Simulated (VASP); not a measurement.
Calculation: PBE GGA, VASP's PBE PAW potentials (set 64) (plane waves; VASP).

VASP ran on this input.

### INCAR
```
GGA = PE   ! PBE
SYSTEM = Mg2Si
LCHARG = .False.
NELM = 100   ! most electronic steps
LASPH = .True.   ! aspherical one-centre terms
ENCUT = 480
EDIFF = 1E-7
ISMEAR = 0   ! Gaussian
ALGO = Normal   ! blocked Davidson
PREC = Accurate
ISIF = 2   ! forces and stress, cell fixed
SIGMA = 0.05
LWAVE = .False.
LREAL = .False.   ! projection in real space or not
```

**POSCAR**
```
Mg2Si
3.1799740
  0.0000000000   0.9999999482   0.9999999482
  0.9999999482   0.0000000000   0.9999999482
  0.9999999482   0.9999999482   0.0000000000
Mg Si
2 1
Cartesian
  0.4999999741   0.4999999741   0.4999999741
  1.4999999224   1.4999999224   1.4999999224
  0.9999999482   0.9999999482   1.9999998965
```

### KPOINTS
```
Automatic mesh
0
gamma
6 6 6
```

POTCAR, in this order: Mg Si (PBE.64 set). Program: vasp_std.

Output

**OSZICAR**
```
       N       E                     dE             d eps       ncg     rms          rms(c)
DAV:   1     0.488303341161E+01    0.48830E+01   -0.26032E+03   256   0.670E+02
DAV:   2    -0.905947556810E+01   -0.13943E+02   -0.12835E+02   384   0.632E+01
DAV:   3    -0.945549528127E+01   -0.39602E+00   -0.39602E+00   272   0.112E+01
DAV:   4    -0.945922287081E+01   -0.37276E-02   -0.37276E-02   448   0.113E+00
DAV:   5    -0.945923031084E+01   -0.74400E-05   -0.74402E-05   320   0.346E-02    0.351E+00
DAV:   6    -0.896500924467E+01    0.49422E+00   -0.12400E+00   272   0.464E+00    0.197E+00
DAV:   7    -0.889571531050E+01    0.69294E-01   -0.40306E-01   328   0.285E+00    0.917E-01
DAV:   8    -0.889562880958E+01    0.86501E-04   -0.10968E-02   264   0.775E-01    0.230E-01
DAV:   9    -0.889562623359E+01    0.25760E-05   -0.14491E-04   384   0.955E-02    0.159E-01
DAV:  10    -0.889571171316E+01   -0.85480E-04   -0.19808E-04   272   0.819E-02    0.648E-02
DAV:  11    -0.889570614497E+01    0.55682E-05   -0.82275E-06   304   0.154E-02    0.360E-02
DAV:  12    -0.889570423448E+01    0.19105E-05   -0.14129E-05   272   0.176E-02    0.520E-03
DAV:  13    -0.889570432127E+01   -0.86786E-07   -0.44528E-07   320   0.434E-03
   1 F= -.88957043E+01 E0= -.88956987E+01  d E =-.112714E-04
```

File OUTCAR:
```
------------------------ aborting loop because EDIFF is reached ----------------------------------------
  FORCE on cell =-STRESS in cart. coord.  units (eV):
  Direction    XX          YY          ZZ          XY          YZ          ZX
  --------------------------------------------------------------------------------------
  Total       -0.0093329     -0.0093329     -0.0093329     -0.0000000      0.0000000     -0.0000000
  in kB       -0.2325030     -0.2325030     -0.2325030     -0.0000000      0.0000000     -0.0000000
  external PRESSURE =      -0.2325030 kB  Pullay stress =       0.0000000 kB
  volume of cell :       64.31
      direct lattice vectors                 reciprocal lattice vectors
     0.000000000  3.179973835  3.179973835    -0.157233998  0.157233998  0.157233998
     3.179973835  0.000000000  3.179973835     0.157233998 -0.157233998  0.157233998
     3.179973835  3.179973835  0.000000000     0.157233998  0.157233998 -0.157233998
  FREE ENERGIE OF THE ION-ELECTRON SYSTEM (eV)
  ---------------------------------------------------
  free  energy   TOTEN  =        -8.8957043213 eV

  energy  without entropy=       -8.8956930498  energy(sigma->0) =       -8.89569869
```
(Selected blocks of OUTCAR.)

The compound is Mg2Si in the antifluorite structure. It was relaxed first.
